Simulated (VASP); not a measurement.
# YSCl (P4/nmm) in VASP: single point with PBE

Aim: the single point of YSCl with PBE.

All numbers are computed with VASP 6.6.1; they aren't measurements. Logs are shortened: lines on timing, memory, paths and dates and some standing lists are left out, and cuts for length are marked.

### Step 1. The cell of the first run

The structure is tetragonal, space group P4/nmm (No. 129). The conventional cell has a = 4.152 Å, b = 4.152 Å, c = 7.329 Å, α = 90.00°, β = 90.00°, γ = 90.00°. Within 3.6 Å of Y (site symmetry 4mm) lie 5 S at 2.71 to 3.02 Å and 4 Cl at 2.85 Å. S (site symmetry 4mm) has 5 Y at 2.71 to 3.02 Å and 4 Cl at 3.38 Å and 4 S at 3.56 Å within 3.6 Å. Cl (site symmetry -4m2) has 4 Y at 2.85 Å and 4 Cl at 2.94 Å and 4 S at 3.38 Å within 3.8 Å.

### Step 2. Single point, PBE

File INCAR:

```
SYSTEM = YSCl
  ALGO = Normal
  EDIFF = 1E-7
  ENCUT = 520
  GGA = PE
  ISIF = 2
  ISMEAR = 0
  LASPH = .TRUE.
  LCHARG = .FALSE.
  LREAL = .FALSE.
  LWAVE = .FALSE.
  NBANDS = 33
  NELM = 60
  PREC = Accurate
  SIGMA = 0.01
```

File KPOINTS:

```
k-points
0
G
  6 6 4
  0 0 0
```

File POSCAR:

```
YSCl
1.0
    4.1521811770      0.0000000000      0.0000000000
    0.0000000000      4.1521811770      0.0000000000
    0.0000000000      0.0000000000      7.3287802400
Y S Cl
2 2 2
Direct
    0.0000000000      0.5000000000      0.7330461017
    0.5000000000      0.0000000000      0.2669538983
    0.5000000000      0.0000000000      0.6367793096
    0.0000000000      0.5000000000      0.3632206904
    0.5000000000      0.5000000000      0.0000000000
    0.0000000000      0.0000000000      0.0000000000
```

Potentials or basis: VASP PAW PBE potentials, release 64 (Y_sv, S, Cl).

The run is started by

```console
$ cat potpaw_PBE.64/Y_sv/POTCAR potpaw_PBE.64/S/POTCAR potpaw_PBE.64/Cl/POTCAR > POTCAR
$ mpirun -np 1 vasp_std > vasp.out
```

OUTCAR:

```text
SYSTEM = YSCl
   EDIFF = 1E-7
   ENCUT = 520
   GGA = PE
   ISIF = 2
   ISMEAR = 0
   LASPH = .TRUE.
   LREAL = .FALSE.
   NELM = 60
   PREC = Accurate

 ion  position               nearest neighbor table
   1  0.000  0.500  0.733-   4 2.71   5 2.85   6 2.85   6 2.85   5 2.85   3 3.02   3 3.02   3 3.02
                             3 3.02
   2  0.500  0.000  0.267-   3 2.71   5 2.85   6 2.85   5 2.85   6 2.85   4 3.02   4 3.02   4 3.02
                             4 3.02
   3  0.500  0.000  0.637-   2 2.71   1 3.02   1 3.02   1 3.02   1 3.02
   4  0.000  0.500  0.363-   1 2.71   2 3.02   2 3.02   2 3.02   2 3.02
   5  0.500  0.500  0.000-   1 2.85   2 2.85   2 2.85   1 2.85
   6  0.000  0.000  0.000-   1 2.85   2 2.85   1 2.85   2 2.85

  LATTYP: Found a simple tetragonal cell.
 ALAT       =     4.1521811770
 C/A-ratio  =     1.7650434621

  Lattice vectors:

 A1 = (   4.1521811770,   0.0000000000,   0.0000000000)
 A2 = (   0.0000000000,   4.1521811770,   0.0000000000)
 A3 = (   0.0000000000,   0.0000000000,   7.3287802400)

Analysis of symmetry for initial positions (statically):
=====================================================================
 Subroutine PRICEL returns:
 Original cell was already a primitive cell.

 Routine SETGRP: Setting up the symmetry group for a
 simple tetragonal supercell.

 Subroutine GETGRP returns: Found 16 space group operations
 (whereof  8 operations were pure point group operations)
 out of a pool of 16 trial point group operations.

The static configuration has the point symmetry D_2d.
 The point group associated with its full space group is D_4h.

Analysis of symmetry for dynamics (positions and initial velocities):
=====================================================================
 Subroutine PRICEL returns:
 Original cell was already a primitive cell.

 Routine SETGRP: Setting up the symmetry group for a
 simple tetragonal supercell.

 Subroutine GETGRP returns: Found 16 space group operations
 (whereof  8 operations were pure point group operations)
 out of a pool of 16 trial point group operations.

The dynamic configuration has the point symmetry D_2d.
 The point group associated with its full space group is D_4h.

 Subroutine INISYM returns: Found 16 space group operations
 (whereof  8 operations are pure point group operations),
 and found     1 'primitive' translations

----------------------------------------------------------------------------------------

                                     Primitive cell

  volume of cell :     126.3526

  direct lattice vectors                    reciprocal lattice vectors
     4.152181177  0.000000000  0.000000000     0.240837275  0.000000000  0.000000000
     0.000000000  4.152181177  0.000000000     0.000000000  0.240837275  0.000000000
     0.000000000  0.000000000  7.328780240     0.000000000  0.000000000  0.136448354

  length of vectors
     4.152181177  4.152181177  7.328780240     0.240837275  0.240837275  0.136448354

  position of ions in fractional coordinates (direct lattice)
     0.000000000  0.500000000  0.733046102
     0.500000000  0.000000000  0.266953898
     0.500000000  0.000000000  0.636779310
     0.000000000  0.500000000  0.363220690
     0.500000000  0.500000000  0.000000000
     0.000000000  0.000000000  0.000000000

  ion indices of the primitive-cell ions
   primitive index   ion index
                 1           1
                 2           2
                 3           3
                 4           4
                 5           5
                 6           6

----------------------------------------------------------------------------------------

 KPOINTS: k-points

Automatic generation of k-mesh.
 Grid dimensions read from file:
 generate k-points for:    6    6    4

 Generating k-lattice:

  Cartesian coordinates                     Fractional coordinates (reciprocal lattice)
     0.040139546  0.000000000  0.000000000     0.166666667  0.000000000  0.000000000
     0.000000000  0.040139546  0.000000000     0.000000000  0.166666667  0.000000000
     0.000000000  0.000000000  0.034112088     0.000000000  0.000000000  0.250000000

  Length of vectors
     0.040139546  0.040139546  0.034112088

  Shift w.r.t. Gamma in fractional coordinates (k-lattice)
     0.000000000  0.000000000  0.000000000

 Subroutine IBZKPT returns following result:
 ===========================================

 Found     30 irreducible k-points:

 Following reciprocal coordinates:
            Coordinates               Weight
  0.000000  0.000000  0.000000      1.000000
  0.166667  0.000000  0.000000      4.000000
  0.333333  0.000000  0.000000      4.000000
  0.500000  0.000000  0.000000      2.000000
  0.166667  0.166667  0.000000      4.000000
  0.333333  0.166667  0.000000      8.000000
[... 16 lines left out ...]
  0.333333  0.000000  0.500000      4.000000
  0.500000  0.000000  0.500000      2.000000
 [... further k-points ...]
   k-points           NKPTS =     30   k-points in BZ     NKDIM =     30   number of bands    NBANDS=     33
   number of dos      NEDOS =    301   number of ions     NIONS =      6
   total plane-waves  NPLWV =  57344
   dimension x,y,z NGX =    32 NGY =   32 NGZ =   56
   dimension x,y,z NGXF=    64 NGYF=   64 NGZF=  112
   ions per type =               2   2   2
   NGX,Y,Z   is equivalent  to a cutoff of  12.81, 12.81, 12.70 a.u.
   NGXF,Y,Z  is equivalent  to a cutoff of  25.62, 25.62, 25.41 a.u.
 SYSTEM =  YSCl
   PREC   = accura    normal or accurate (medium, high low for compatibility)
   ISTART =      0    job   : 0-new  1-cont  2-samecut
   ICHARG =      2    charge: 1-file 2-atom 10-const
   ISPIN  =      1    spin polarized calculation?
   LNONCOLLINEAR =      F non collinear calculations
   LSORBIT =      F    spin-orbit coupling
   LASPH  =      T    aspherical Exc in radial PAW
   ENCUT  =  520.0 eV  38.22 Ry    6.18 a.u.   7.72  7.72 13.63*2*pi/ulx,y,z
   NELM   =     60;   NELMIN=  2; NELMDL= -5     # of ELM steps
   EDIFF  = 0.1E-06   stopping-criterion for ELM
   LREAL  =      F    real-space projection
   EDIFFG = 0.1E-05   stopping-criterion for IOM
   NSW    =      0    number of steps for IOM
   IBRION =     -1    ionic relax: 0-MD 1-quasi-New 2-CG
   NFREE  =      0    steps in history (QN), initial steepest desc. (CG)
   ISIF   =      2    stress and relaxation
   ISYM   =      2    0-nonsym 1-usesym 2-fastsym
   POTIM  = 0.5000    time-step for ionic-motion
   TEBEG  =    0.0;   TEEND  =   0.0 temperature during run
   PSTRESS=    0.0 pullay stress
   NELECT =      48.0000    total number of electrons
   NUPDOWN=      -1.0000    fix difference up-down
   EMIN   =  10.00;   EMAX   =-10.00  energy-range for DOS
   EFERMI =   0.00;   METHOD = LEGACY
   ISMEAR =     0;   SIGMA  =   0.01  broadening in eV -4-tet -1-fermi 0-gaus
   EFERMI_NEDOS =   21; number of points for ismear=-14 and -15
   IALGO  =     38    algorithm
   IMIX   =      4    mixing-type and parameters
     AMIX     =   0.40;   BMIX     =  1.00
     AMIX_MAG =   1.60;   BMIX_MAG =  1.00
  volume/ion in A,a.u.               =      21.06       142.11
  Fermi-wavevector in a.u.,A,eV,Ry     =   1.185661  2.240574 19.126957  1.405792
  Thomas-Fermi vector in A             =   2.321850
   LORBIT       =      0    0 simple, 1 ext, 2 COOP (PROOUT), +10 PAW based schemes
   GGA     = PE    functional components
   LHFCALC =     F    Hartree Fock is set to
   AEXX    =    0.0000 exact exchange contribution
   IVDW    =     0    specifies the selected vdW correction
   LEPSILON=     F    determine dielectric tensor
   LRPA    =     F    only Hartree local field effects (RPA)
 non-spin polarized calculation
 Gauss-broadening in eV      SIGMA  =   0.01
  energy-cutoff  :      520.00
  volume of cell :      126.35
 maximum number of plane-waves:      3416
 NGX is ok and might be reduce to    32
   NGX = 15   NGY = 15   NGZ = 27

 number of electron      47.9999994 magnetization

 Free energy of the ion-electron system (eV)
  ---------------------------------------------------
  ext. energy  EPLUGINS =         0.00000000
  ---------------------------------------------------
  free energy    TOTEN  =       -36.77315033 eV

  energy without entropy =      -36.77315033  energy(sigma->0) =      -36.77315033

 E-fermi :   4.1355     XC(G=0): -10.0985

 val. band max:        4.0664687244   @ k =   0.0000   0.0000   0.0000
 cond. band min:       5.4610271491   @ k =   0.0000   0.0000   0.0000
 fundamental gap:      1.3945584246
 Fermi energy:         4.1355424577

 k-point     1 :       0.0000    0.0000    0.0000
  band No.  band energies     occupation
      1     -38.2144      2.00000
      2     -38.2111      2.00000
      3     -18.2225      2.00000
      4     -18.1500      2.00000
      5     -18.1500      2.00000
      6     -18.1341      2.00000
[... 25 lines left out ...]
     32       8.0273      0.00000
     33       9.3389      0.00000

 k-point     2 :       0.1667    0.0000    0.0000
  band No.  band energies     occupation
      1     -38.2133      2.00000
      2     -38.2105      2.00000
      3     -18.2097      2.00000
      4     -18.1748      2.00000
      5     -18.1604      2.00000
      6     -18.1468      2.00000
[... 25 lines left out ...]
     32       8.7000      0.00000
     33       8.8271      0.00000

 k-point     3 :       0.3333    0.0000    0.0000
  band No.  band energies     occupation
      1     -38.2111      2.00000
      2     -38.2095      2.00000
      3     -18.2218      2.00000
      4     -18.2153      2.00000
      5     -18.1757      2.00000
      6     -18.1395      2.00000
[... 25 lines left out ...]
     32       9.2563      0.00000
     33       9.3143      0.00000

 k-point     4 :       0.5000    0.0000    0.0000
  band No.  band energies     occupation
      1     -38.2094      2.00000
      2     -38.2094      2.00000
      3     -18.2428      2.00000
      4     -18.2428      2.00000
      5     -18.1414      2.00000
      6     -18.1414      2.00000
[... 25 lines left out ...]
     32       9.3956      0.00000
     33       9.5310      0.00000

 k-point     5 :       0.1667    0.1667    0.0000
  band No.  band energies     occupation
      1     -38.2123      2.00000
      2     -38.2099      2.00000
      3     -18.1990      2.00000
      4     -18.1741      2.00000
      5     -18.1683      2.00000
      6     -18.1651      2.00000
[... 604 lines left out ...]
 k-point    22 :       0.1667    0.0000    0.5000
  band No.  band energies     occupation
      1     -38.2124      2.00000
      2     -38.2114      2.00000
      3     -18.1958      2.00000
      4     -18.1734      2.00000
      5     -18.1427      2.00000
      6     -18.1418      2.00000
[... 25 lines left out ...]
     32       8.5413      0.00000
     33       8.9040      0.00000

 k-point    23 :       0.3333    0.0000    0.5000
  band No.  band energies     occupation
      1     -38.2106      2.00000
      2     -38.2100      2.00000
      3     -18.2382      2.00000
      4     -18.2257      2.00000
      5     -18.1366      2.00000
      6     -18.1344      2.00000
[... 25 lines left out ...]
     32       9.2849      0.00000
     33       9.5373      0.00000

 k-point    24 :       0.5000    0.0000    0.5000
  band No.  band energies     occupation
      1     -38.2094      2.00000
      2     -38.2094      2.00000
      3     -18.2558      2.00000
      4     -18.2558      2.00000
      5     -18.1333      2.00000
      6     -18.1333      2.00000
[... 25 lines left out ...]
     32       9.0862      0.00000
     33      10.1901      0.00000

 [... further k-points ...]
[... 5 lines left out ...]
  --------------------------------------------------------------------------------------
  -------------------------------------------------------------------------------------
  Total        0.2572332      0.2572332      0.3626258      0.0000000      0.0000000      0.0000000
  in kB        3.2617700      3.2617700      4.5981698      0.0000000      0.0000000      0.0000000
  external PRESSURE =       3.7072366 kB  Pullay stress =       0.0000000 kB

 VOLUME and BASIS-vectors are now :
 -----------------------------------------------------------------------------
  energy-cutoff  :      520.00
  volume of cell :      126.35
      direct lattice vectors                 reciprocal lattice vectors
     4.152181177  0.000000000  0.000000000     0.240837275  0.000000000  0.000000000
     0.000000000  4.152181177  0.000000000     0.000000000  0.240837275  0.000000000
     0.000000000  0.000000000  7.328780240     0.000000000  0.000000000  0.136448354

 POSITION                                       TOTAL-FORCE (eV/Angst)
 -----------------------------------------------------------------------------------
      0.00000      2.07609      5.37233        -0.000000      0.000000     -0.037095
      2.07609      0.00000      1.95645         0.000000     -0.000000      0.037095
      2.07609      0.00000      4.66682        -0.000000     -0.000000     -0.009728
      0.00000      2.07609      2.66196        -0.000000     -0.000000      0.009728
      2.07609      2.07609      0.00000         0.000000      0.000000     -0.000000
      0.00000      0.00000      0.00000        -0.000000     -0.000000     -0.000000
 -----------------------------------------------------------------------------------
    total drift:                                0.000000     -0.000000     -0.000000

  FREE ENERGIE OF THE ION-ELECTRON SYSTEM (eV)
  ---------------------------------------------------
  free  energy   TOTEN  =       -36.7731503255 eV

  energy  without entropy=      -36.7731503255  energy(sigma->0) =      -36.77315033
```

Run time: 78 s. Hardware: 1 thread of Intel Xeon 6975P-C (Granite Rapids), shared host; peak memory 0.3 GiB.

What came out:

```yaml
Free_energy: -36.7732 eV
Pressure: 0.4 GPa
Largest_force: 0.037 eV/Å
Band_gap_on_the_k_mesh: 1.39 eV, direct
```

Forces on the atoms (eV/Å):
```
Y    0.000  0.000 -0.037
Y    0.000  0.000  0.037
S    0.000  0.000 -0.010
S    0.000  0.000  0.010
Cl   0.000  0.000  0.000
Cl   0.000  0.000  0.000
```

Stress tensor (GPa, compression positive):
```
0.33 0.00 0.00
0.00 0.33 0.00
0.00 0.00 0.46
```

Levels at points of the mesh, in eV from the valence-band top:
| k point | band 21 | band 22 | band 23 | band 24 | band 25 | band 26 | band 27 | band 28 |
| --- | --- | --- | --- | --- | --- | --- | --- | --- |
| (0.00, 0.00, 0.00) | -1.28 | -0.15 | -0.15 | 0.00 | 1.39 | 3.05 | 3.21 | 3.25 |
| (0.50, 0.00, 0.00) | -1.57 | -1.57 | -1.13 | -1.13 | 3.53 | 3.53 | 4.32 | 4.32 |
| (0.50, 0.50, 0.00) | -0.58 | -0.58 | -0.57 | -0.57 | 4.03 | 4.03 | 4.36 | 4.36 |
| (0.00, 0.00, 0.50) | -0.90 | -0.90 | -0.15 | -0.15 | 2.08 | 2.74 | 3.27 | 3.35 |
| (0.50, 0.00, 0.50) | -1.40 | -1.40 | -0.51 | -0.51 | 3.60 | 3.60 | 3.88 | 3.88 |
| (0.50, 0.50, 0.50) | -0.90 | -0.90 | -0.58 | -0.58 | 4.22 | 4.22 | 4.35 | 4.35 |

A k mesh can miss the band edges. A hybrid or GW would open this gap; PBE tends to underestimate it.
